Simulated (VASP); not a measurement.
# CuAu3: which input changes matter

Aim: change the input of a sound run on CuAu3 piece by piece and see what each change does. All runs use LDA. The start is a cell from a database of measured crystal structures.

Calculated with VASP 6.6.1; LDA; plane waves and PAW (Cu, Au).

**1. The structure**

The structure is cubic, space group Pm-3m (No. 221). The conventional cell has a = 3.980 Å, b = 3.980 Å, c = 3.980 Å, α = 90.00°, β = 90.00°, γ = 90.00°. Nearest to Cu lie 12 Au at 2.81 Å. Nearest to Au lie 4 Cu at 2.81 Å and 8 Au at 2.81 Å. Farther neighbours are not listed.

Coordinates:

```cif
data_structure
_symmetry_space_group_name_H-M 'P 1'
_symmetry_Int_Tables_number 1
_cell_length_a 3.9800
_cell_length_b 3.9800
_cell_length_c 3.9800
_cell_angle_alpha 90.000
_cell_angle_beta 90.000
_cell_angle_gamma 90.000
_cell_volume 63.04
loop_
_atom_site_label
_atom_site_type_symbol
_atom_site_fract_x
_atom_site_fract_y
_atom_site_fract_z
_atom_site_occupancy
Cu1 Cu 0.00000 0.00000 0.00000 1
Au2 Au 0.00000 0.50000 0.50000 1
Au3 Au 0.50000 0.00000 0.50000 1
Au4 Au 0.50000 0.50000 0.00000 1
```

**2. Reference run**

A single point writes out density, ELF and potential. LDA, the lowest rung, knows the local density alone.

Input file INCAR:

```
SYSTEM = CuAu3
PREC = Accurate
ENCUT = 400
EDIFF = 1E-06
NELM = 100
ISMEAR = -1
SIGMA = 0.05
LREAL = .FALSE.
ALGO = Normal
GGA = CA
NBANDS = 28
LASPH = .TRUE.
LORBIT = 11
LWAVE = .FALSE.
LCHARG = .TRUE.
ISIF = 2
LELF = .TRUE.
LVHAR = .TRUE.
```

Input file POSCAR:

```
CuAu3
1.0
    3.9800000000      0.0000000000      0.0000000000
    0.0000000000      3.9800000000      0.0000000000
    0.0000000000      0.0000000000      3.9800000000
Cu Au
1 3
Direct
    0.0000000000      0.0000000000      0.0000000000
    0.0000000000      0.5000000000      0.5000000000
    0.5000000000      0.0000000000      0.5000000000
    0.5000000000      0.5000000000      0.0000000000
```

Input file KPOINTS:

```
Automatic mesh
0
Gamma
5 5 5
0 0 0
```

Potentials, in the order of the species: Cu and Au (LDA family, release 64).

The run is started by

```console
$ mpirun -np 4 vasp_std
```

The log of the run:

```text
[banner, memory and clock lines left out]
running    4 mpi-ranks, on    1 nodes
 distrk:  each k-point on    4 cores,    1 groups
 distr:  one band on    1 cores,    4 groups

 POSCAR found type information on POSCAR CuAu
 POSCAR found :  2 types and       4 ions
 LDA part: xc-table for (Slater(with rela. corr.)+CA(PZ))
 , standard interpolation
 POSCAR, INCAR and KPOINTS ok, starting setup
 FFT: planning ... GRIDC
 FFT: planning ... GRID_SOFT
 FFT: planning ... GRID
 WAVECAR not read
 entering main loop
       N       E                     dE             d eps       ncg     rms          rms(c)
DAV:   1     0.321417214891E+03    0.32142E+03   -0.18584E+04   576   0.156E+03
DAV:   2    -0.104189743360E+01   -0.32246E+03   -0.30268E+03   612   0.360E+02
DAV:   3    -0.193835423591E+02   -0.18342E+02   -0.17938E+02   628   0.975E+01
DAV:   4    -0.197136940545E+02   -0.33015E+00   -0.32945E+00   624   0.114E+01
DAV:   5    -0.197238314371E+02   -0.10137E-01   -0.10136E-01   788   0.224E+00    0.182E+01
DAV:   6    -0.183277836652E+02    0.13960E+01   -0.86789E+00   752   0.548E+01    0.971E+00
DAV:   7    -0.184087110549E+02   -0.80927E-01   -0.42426E+00   656   0.867E+01    0.117E+01
DAV:   8    -0.180028179189E+02    0.40589E+00   -0.58829E+00   756   0.299E+01    0.433E+00
DAV:   9    -0.179926689665E+02    0.10149E-01   -0.24029E-01   708   0.135E+01    0.749E-01
DAV:  10    -0.179839365233E+02    0.87324E-02   -0.67936E-02   656   0.641E+00    0.159E-01
DAV:  11    -0.179838660366E+02    0.70487E-04   -0.21269E-03   860   0.680E-01    0.721E-02
DAV:  12    -0.179838015886E+02    0.64448E-04   -0.23384E-04   792   0.421E-01    0.139E-02
DAV:  13    -0.179838012221E+02    0.36654E-06   -0.27710E-05   816   0.879E-02    0.314E-03
DAV:  14    -0.179838010850E+02    0.13711E-06   -0.77476E-07   352   0.221E-02
   1 F= -.17983801E+02 E0= -.17968541E+02  d E =-.305207E-01
```

Elapsed: 5.2 s, on 4 MPI ranks of AMD EPYC 7R43, shared host; peak memory 0.33 GiB.

Lines that name or quote the potential files are left out of all logs, and their timing lines are given in words.

From OUTCAR (step 2):

```text
ion  position               nearest neighbor table
   1  0.000  0.000  0.000-   2 2.81   3 2.81   4 2.81   2 2.81   3 2.81   2 2.81   4 2.81   2 2.81
                             3 2.81   4 2.81   3 2.81   4 2.81
   2  0.000  0.500  0.500-   1 2.81   3 2.81   4 2.81   1 2.81   4 2.81   1 2.81   3 2.81   1 2.81
                             3 2.81   4 2.81   4 2.81   3 2.81
   3  0.500  0.000  0.500-   1 2.81   2 2.81   4 2.81   1 2.81   4 2.81   2 2.81   4 2.81   4 2.81
                             1 2.81   2 2.81   1 2.81   2 2.81
   4  0.500  0.500  0.000-   1 2.81   2 2.81   3 2.81   2 2.81   3 2.81   1 2.81   3 2.81   3 2.81
                             1 2.81   2 2.81   2 2.81   1 2.81

  LATTYP: Found a simple cubic cell.
 ALAT       =     3.9800000000

 Subroutine GETGRP returns: Found 48 space group operations
 (whereof 48 operations were pure point group operations)

The static configuration has the point symmetry O_h .

 Found     10 irreducible k-points:

   k-points           NKPTS =     10   k-points in BZ     NKDIM =     10   number of bands    NBANDS=     28

   dimension x,y,z NGX =    28 NGY =   28 NGZ =   28
   dimension x,y,z NGXF=    56 NGYF=   56 NGZF=   56

   ENCUT  =  400.0 eV  29.40 Ry    5.42 a.u.   6.49  6.49  6.49*2*pi/ulx,y,z

   NELECT =      44.0000    total number of electrons

 k-points in reciprocal lattice and weights: Automatic mesh
   0.00000000  0.00000000  0.00000000       0.008
   0.20000000  0.00000000  0.00000000       0.048
   0.40000000  0.00000000  0.00000000       0.048
   0.20000000  0.20000000  0.00000000       0.096
   0.40000000  0.20000000  0.00000000       0.192
   0.40000000  0.40000000  0.00000000       0.096
   0.20000000  0.20000000  0.20000000       0.064
   0.40000000  0.20000000  0.20000000       0.192
   0.40000000  0.40000000  0.20000000       0.192
   0.40000000  0.40000000  0.40000000       0.064

 average (electrostatic) potential at core
       1 -62.4291       2 -64.8131       3 -64.8131       4 -64.8131

 E-fermi :   9.0042

 k-point     1 :       0.0000    0.0000    0.0000
  band No.  band energies     occupation
    ...
     17       7.4622      2.00000
     18       7.4622      2.00000
     19       7.5435      2.00000
     20       7.5435      2.00000
     21       7.5435      2.00000
     22       9.9977      0.00000
     23       9.9977      0.00000
     24       9.9977      0.00000
     25      14.9653      0.00000
     26      14.9653      0.00000
    ...

 k-point     2 :       0.2000    0.0000    0.0000
  band No.  band energies     occupation
    ...
     18       7.2582      2.00000
     19       7.2582      2.00000
     20       7.4630      2.00000
     21       7.5441      2.00000
     22       7.8613      2.00000
     23      11.4551      0.00000
     24      11.4551      0.00000
     25      14.8500      0.00000
     26      14.9178      0.00000
     27      18.0918      0.00000
    ...

 k-point     3 :       0.4000    0.0000    0.0000
  band No.  band energies     occupation
    ...
     18       6.7982      2.00000
     19       6.9298      2.00000
     20       7.1135      2.00000
     21       7.4642      2.00000
     22       7.5447      2.00000
     23      13.8822      0.00000
     24      13.8822      0.00000
     25      14.2918      0.00000
     26      14.6420      0.00000
     27      16.4535      0.00000
    ...

  Total       -1.9813809     -1.9813809     -1.9813809     -0.0000000      0.0000000      0.0000000
  in kB      -50.3534615    -50.3534615    -50.3534615     -0.0000000      0.0000000      0.0000000
  external PRESSURE =     -50.3534615 kB  Pullay stress =       0.0000000 kB

  energy-cutoff  :      400.00
  volume of cell :       63.04
      direct lattice vectors                 reciprocal lattice vectors
     3.980000000  0.000000000  0.000000000     0.251256281  0.000000000  0.000000000
     0.000000000  3.980000000  0.000000000     0.000000000  0.251256281  0.000000000
     0.000000000  0.000000000  3.980000000     0.000000000  0.000000000  0.251256281

 POSITION                                       TOTAL-FORCE (eV/Angst)
 -----------------------------------------------------------------------------------
      0.00000      0.00000      0.00000         0.000000      0.000000      0.000000
      0.00000      1.99000      1.99000         0.000000      0.000000      0.000000
      1.99000      0.00000      1.99000         0.000000      0.000000      0.000000
      1.99000      1.99000      0.00000         0.000000      0.000000      0.000000
 -----------------------------------------------------------------------------------
    total drift:                                0.000000      0.000000      0.000000

  FREE ENERGIE OF THE ION-ELECTRON SYSTEM (eV)
  ---------------------------------------------------
  free  energy   TOTEN  =       -17.9838010850 eV

  energy  without entropy=      -17.9532803583  energy(sigma->0) =      -17.96854072

 total charge
# of ion       s       p       d       tot
------------------------------------------
    1        0.355   0.274   9.257   9.886
    2        0.577   0.405   8.720   9.701
    3        0.577   0.405   8.720   9.701
    4        0.577   0.405   8.720   9.701
--------------------------------------------------
tot          2.086   1.488  35.416  38.991

[... 3 further parts left out ...]
```

The k-mesh is coarse for a metal. At this level the cell is under a tension of 5.0 GPa, so at these settings it is away from equilibrium.

Numbers from this step:

* electronic steps: 14
* electrons: 44
* bands: 28
* irreducible k points: 10
* symmetry operations: 48
* free energy (TOTEN): -17.98 eV
* energy at zero smearing: -17.97 eV
* Fermi energy: 9.004 eV
* pressure: -5.035 GPa
* metallic: yes

Valence density in the ac plane at fractional y = 0.000, with atoms of Cu and Au within 0.2 Å of it. It is the smooth field of the valence electrons, not physical close to the nuclei.

Ten steps, logarithmic in the rise over the least value, from '0' (0 e/Å³) to '9' (16 e/Å³), each cell a mean:
```
98520000001368
76310000001246
33111122211123
11112334321111
00013455542100
00124566653200
00124667654200
00124566653200
00023556543100
10112344432100
22111222211112
65311011101135
98520000001368
99621000001379
```
Columns run along a (4.0 Å), rows up along c (4.0 Å). Atoms in or near the plane, at fractional coordinates: Cu at (0.00, 0.00), Au at (0.50, 0.50).

ELF in the ac plane at fractional y = 0.000, with atoms of Cu and Au within 0.2 Å of it. It is the smooth field of the valence electrons, not physical close to the nuclei.

Values, 14 rows by 14 columns, each cell a mean:
```
0.00 0.02 0.11 0.17 0.15 0.16 0.15 0.15 0.15 0.16 0.15 0.17 0.08 0.01
0.05 0.09 0.16 0.16 0.17 0.19 0.19 0.20 0.19 0.19 0.16 0.17 0.14 0.08
0.16 0.17 0.17 0.18 0.22 0.26 0.29 0.29 0.28 0.25 0.21 0.17 0.17 0.17
0.15 0.15 0.17 0.22 0.29 0.35 0.35 0.34 0.35 0.34 0.27 0.21 0.16 0.15
0.15 0.16 0.20 0.27 0.35 0.30 0.19 0.15 0.21 0.33 0.34 0.25 0.19 0.16
0.14 0.16 0.22 0.31 0.33 0.14 0.03 0.01 0.04 0.21 0.35 0.28 0.19 0.15
0.13 0.16 0.22 0.32 0.30 0.08 0.01 0.14 0.01 0.15 0.34 0.29 0.20 0.15
0.13 0.16 0.22 0.32 0.32 0.12 0.02 0.01 0.03 0.19 0.35 0.29 0.19 0.15
0.15 0.16 0.21 0.29 0.35 0.25 0.12 0.08 0.14 0.30 0.35 0.26 0.19 0.16
0.15 0.15 0.18 0.24 0.31 0.35 0.32 0.30 0.33 0.35 0.29 0.22 0.17 0.15
0.17 0.17 0.16 0.19 0.24 0.29 0.32 0.32 0.31 0.27 0.22 0.18 0.16 0.17
0.09 0.13 0.17 0.16 0.18 0.21 0.22 0.22 0.22 0.20 0.17 0.17 0.16 0.11
0.01 0.03 0.13 0.17 0.15 0.16 0.16 0.16 0.16 0.16 0.15 0.17 0.09 0.02
0.01 0.01 0.09 0.17 0.15 0.15 0.13 0.13 0.14 0.15 0.15 0.16 0.05 0.00
```
Columns run along a (4.0 Å), rows up along c (4.0 Å). Atoms in or near the plane, at fractional coordinates: Cu at (0.00, 0.00), Au at (0.50, 0.50).

Electrostatic potential energy in the ac plane at fractional y = 0.000, with atoms of Cu and Au within 0.2 Å of it. With pseudopotentials it is smooth inside the atoms' cores, unlike the true potential.

Values in eV, 14 rows by 14 columns, each cell a mean:
```
-48 -43 -28  -9   1   3   3   3   3   2   0 -14 -34 -45
-38 -32 -18  -3   1   2   2   2   2   2   1  -7 -23 -34
-17 -12  -4   0   1   0  -2  -3  -2   0   1   0  -7 -14
 -1   0   1   0  -2 -11 -20 -23 -18  -8  -1   1   1   0
  2   2   1  -1 -12 -32 -45 -49 -42 -26  -8   0   2   2
  4   3   1  -5 -25 -50 -61 -63 -59 -42 -18  -2   2   3
  4   3   1  -7 -31 -56 -63 -64 -63 -49 -23  -3   2   3
  4   3   1  -6 -27 -52 -62 -63 -61 -45 -20  -2   2   3
  3   3   2  -2 -17 -39 -52 -56 -50 -32 -11   0   2   3
  0   1   1   0  -4 -17 -27 -31 -25 -12  -2   1   1   1
-11  -7  -2   0   0  -2  -6  -7  -5  -1   0   0  -3  -9
-32 -26 -13  -2   1   2   1   1   1   1   1  -4 -18 -28
-47 -42 -26  -7   1   3   3   3   3   2   0 -12 -32 -43
-51 -47 -32 -11   0   3   4   4   4   2  -1 -17 -38 -48
```
Columns run along a (4.0 Å; values clipped at the 3rd and 97th percentile), rows up along c (4.0 Å). Atoms in or near the plane, at fractional coordinates: Cu at (0.00, 0.00), Au at (0.50, 0.50).

The pressure is -5.04 GPa and the largest force 0.000 eV/Å, so the cell is not at a minimum at these settings.

**3. Self-consistent run (LDA), changed input**

A single point gives energy, forces and stress at these settings. Some settings are moved from the usual, to see what they do.

Input file INCAR:

```
SYSTEM = CuAu3
PREC = Accurate
ENCUT = 400
EDIFF = 1E-05
NELM = 100
ISMEAR = -1
SIGMA = 0.05
LREAL = .FALSE.
ALGO = Normal
GGA = CA
NBANDS = 28
LASPH = .TRUE.
LORBIT = 11
LWAVE = .FALSE.
LCHARG = .FALSE.
KPAR = 4
ISIF = 2
```

POSCAR is that of step 2.

KPOINTS is that of step 2.

The run is started by

```console
$ mpirun -np 4 vasp_std
```

The log of the run:

```text
[banner, memory and clock lines left out]
running    4 mpi-ranks, on    1 nodes
 distrk:  each k-point on    1 cores,    4 groups
 distr:  one band on    1 cores,    1 groups

 POSCAR found type information on POSCAR CuAu
 POSCAR found :  2 types and       4 ions
 LDA part: xc-table for (Slater(with rela. corr.)+CA(PZ))
 , standard interpolation
 POSCAR, INCAR and KPOINTS ok, starting setup
 FFT: planning ... GRIDC
 FFT: planning ... GRID_SOFT
 FFT: planning ... GRID
 WAVECAR not read
 entering main loop
       N       E                     dE             d eps       ncg     rms          rms(c)
[... 1 cycle as in an earlier step ...]
DAV:   2    -0.104189743282E+01   -0.32246E+03   -0.30268E+03   612   0.360E+02
DAV:   3    -0.193835423580E+02   -0.18342E+02   -0.17938E+02   628   0.975E+01
DAV:   4    -0.197136940549E+02   -0.33015E+00   -0.32945E+00   624   0.114E+01
DAV:   5    -0.197238314372E+02   -0.10137E-01   -0.10136E-01   788   0.224E+00    0.182E+01
DAV:   6    -0.183277836658E+02    0.13960E+01   -0.86789E+00   752   0.548E+01    0.971E+00
DAV:   7    -0.184087110538E+02   -0.80927E-01   -0.42426E+00   656   0.867E+01    0.117E+01
DAV:   8    -0.180028179191E+02    0.40589E+00   -0.58829E+00   756   0.299E+01    0.433E+00
DAV:   9    -0.179926689661E+02    0.10149E-01   -0.24029E-01   708   0.135E+01    0.749E-01
DAV:  10    -0.179839365244E+02    0.87324E-02   -0.67936E-02   656   0.641E+00    0.159E-01
DAV:  11    -0.179838660362E+02    0.70488E-04   -0.21269E-03   860   0.680E-01    0.721E-02
DAV:  12    -0.179838013630E+02    0.64673E-04   -0.23158E-04   656   0.421E-01    0.139E-02
DAV:  13    -0.179837995868E+02    0.17762E-05   -0.13664E-05   312   0.839E-02
   1 F= -.17983800E+02 E0= -.17968540E+02  d E =-.305196E-01
```

It took 5.2 s on 4 MPI ranks; peak memory 0.45 GiB.

Parts of OUTCAR (step 3):

```text
The static configuration has the point symmetry O_h .

 Found     10 irreducible k-points:

   NELECT =      44.0000    total number of electrons

 E-fermi :   9.0042

 k-point     1 :       0.0000    0.0000    0.0000
  band No.  band energies     occupation
    ...
     17       7.4621      2.00000
     18       7.4621      2.00000
     19       7.5439      2.00000
     20       7.5439      2.00000
     21       7.5439      2.00000
     22       9.9977      0.00000
     23       9.9977      0.00000
     24       9.9977      0.00000
     25      14.9653      0.00000
     26      14.9653      0.00000
    ...

 k-point     2 :       0.2000    0.0000    0.0000
  band No.  band energies     occupation
    ...
     18       7.2586      2.00000
     19       7.2586      2.00000
     20       7.4629      2.00000
     21       7.5446      2.00000
     22       7.8613      2.00000
     23      11.4551      0.00000
     24      11.4551      0.00000
     25      14.8499      0.00000
     26      14.9179      0.00000
     27      18.0920      0.00000
    ...

  Total       -2.0185830     -2.0185830     -2.0185830      0.0000000     -0.0000000     -0.0000000
  in kB      -51.2988904    -51.2988904    -51.2988904      0.0000000     -0.0000000     -0.0000000
  external PRESSURE =     -51.2988904 kB  Pullay stress =       0.0000000 kB

  FREE ENERGIE OF THE ION-ELECTRON SYSTEM (eV)
  ---------------------------------------------------
  free  energy   TOTEN  =       -17.9837995868 eV

  energy  without entropy=      -17.9532799951  energy(sigma->0) =      -17.96853979

[... 10 parts as in an earlier step ...]

[... 5 further parts left out ...]
```

At this level the cell is under a tension of 5.1 GPa, so at these settings it is away from equilibrium.

This step gave:

- electronic steps: 13
- pressure: -5.130 GPa

Against the reference run the energy at zero smearing moves by +0.00 meV an atom and the pressure by -0.09 GPa.

**4. Self-consistent run (LDA), changed input, try 2**

This run is made with a changed input; what comes of it follows.

Edit INCAR of step 3 so:

```diff
@@ -3,6 +3,6 @@
 ENCUT = 400
-EDIFF = 1E-05
-NELM = 100
+EDIFF = 1E-06
+NELM = 62
 ISMEAR = -1
-SIGMA = 0.05
+SIGMA = 1
 LREAL = .FALSE.
```

POSCAR is that of step 3.

KPOINTS is that of step 3.

The run is started by

```console
$ mpirun -np 4 vasp_std
```

The log of the run:

```text
[... set-up lines as in an earlier step ...]
 entering main loop
       N       E                     dE             d eps       ncg     rms          rms(c)
DAV:   1     0.319283797112E+03    0.31928E+03   -0.18584E+04   576   0.156E+03
DAV:   2    -0.436768523799E+01   -0.32365E+03   -0.30279E+03   612   0.361E+02
DAV:   3    -0.231024084900E+02   -0.18735E+02   -0.18203E+02   628   0.980E+01
DAV:   4    -0.234488199043E+02   -0.34641E+00   -0.34506E+00   624   0.116E+01
DAV:   5    -0.234596038557E+02   -0.10784E-01   -0.10780E-01   788   0.229E+00    0.229E+01
DAV:   6    -0.235018402722E+02   -0.42236E-01   -0.29827E+01   712   0.139E+02    0.129E+01
DAV:   7    -0.209651272607E+02    0.25367E+01   -0.99421E+00   736   0.118E+02    0.109E+01
DAV:   8    -0.209098782054E+02    0.55249E-01   -0.75199E-01   836   0.117E+01    0.465E+00
DAV:   9    -0.208926575347E+02    0.17221E-01   -0.89618E-02   848   0.861E+00    0.408E-01
DAV:  10    -0.208907417239E+02    0.19158E-02   -0.23410E-02   832   0.528E+00    0.218E-01
DAV:  11    -0.208902722846E+02    0.46944E-03   -0.43313E-03   636   0.242E+00    0.109E-01
DAV:  12    -0.208901551348E+02    0.11715E-03   -0.90624E-04   744   0.117E+00    0.465E-02
DAV:  13    -0.208901326382E+02    0.22497E-04   -0.69988E-05   856   0.227E-01    0.190E-02
DAV:  14    -0.208901270386E+02    0.55997E-05   -0.14215E-05   772   0.123E-01    0.472E-03
DAV:  15    -0.208901269873E+02    0.51223E-07   -0.97341E-07   324   0.267E-02
   1 F= -.20890127E+02 E0= -.17628669E+02  d E =-.652292E+01
```

Wall time 5.2 s (4 MPI ranks); peak memory 0.44 GiB.

From OUTCAR (step 4):

```text
The static configuration has the point symmetry O_h .

 Found     10 irreducible k-points:

   NELECT =      44.0000    total number of electrons

 E-fermi :   9.5583

 k-point     1 :       0.0000    0.0000    0.0000
  band No.  band energies     occupation
    ...
     20       7.4239      1.78839
     21       7.4239      1.78839
     22       9.9902      0.78730
     23       9.9902      0.78730
     24       9.9902      0.78730
     25      14.9204      0.00934
     26      14.9204      0.00934
     27      15.5731      0.00487
     28      18.6805      0.00022

 k-point     2 :       0.2000    0.0000    0.0000
  band No.  band energies     occupation
    ...
     18       6.7740      1.88363
     19       6.7781      1.88318
     20       6.8781      1.87169
     21       7.4248      1.78823
     22       7.8162      1.70190
     23      11.4084      0.27170
     24      11.4084      0.27170
     25      14.7911      0.01062
     26      14.8241      0.01028
     27      17.9863      0.00044
    ...

  Total        1.0543971      1.0543971      1.0543971     -0.0000000     -0.0000000      0.0000000
  in kB       26.7957285     26.7957285     26.7957285     -0.0000000     -0.0000000      0.0000000
  external PRESSURE =      26.7957285 kB  Pullay stress =       0.0000000 kB

  FREE ENERGIE OF THE ION-ELECTRON SYSTEM (eV)
  ---------------------------------------------------
  free  energy   TOTEN  =       -20.8901269873 eV

  energy  without entropy=      -14.3672103658  energy(sigma->0) =      -17.62866868

 total charge
# of ion       s       p       d       tot
------------------------------------------
    1        0.387   0.324   9.100   9.812
    2        0.608   0.438   8.645   9.690
    3        0.608   0.438   8.645   9.690
    4        0.608   0.438   8.645   9.690
--------------------------------------------------
tot          2.210   1.638  35.034  38.882

[... 9 parts as in an earlier step ...]

[... 5 further parts left out ...]
```

Convergence was reached, but on settings outside the sound range, so the numbers are no properties of the crystal.

Against the sound run on this cell (reference run) the energy at zero smearing moves by +85.0 meV an atom and the pressure by +7.71 GPa.

The fault in the input: smearing far too wide (ISMEAR = -1 and SIGMA = 1.0). Lower SIGMA until the entropy term is about 1 meV an atom.

(Part 1 of 3 ends here.)

[Lines on the potential files, build, host, timing and source positions are cut from VASP's logs without a mark.]

[Logs are printed without paths, hosts, clocks, repeated set-up lines and the standing remarks that a program may print on its own settings, such as how far it seeks lower states.]

[Hosts, paths, dates, database ids (printed as entryN), source tags and the programs' standing remarks are cut or masked in the printed files.]

[A measured line is paired with the nearest computed mode of its activity, which favours agreement.]

[In band tables of VASP the shares of atoms and orbitals are scaled to a sum of 1 inside the atoms' spheres.]
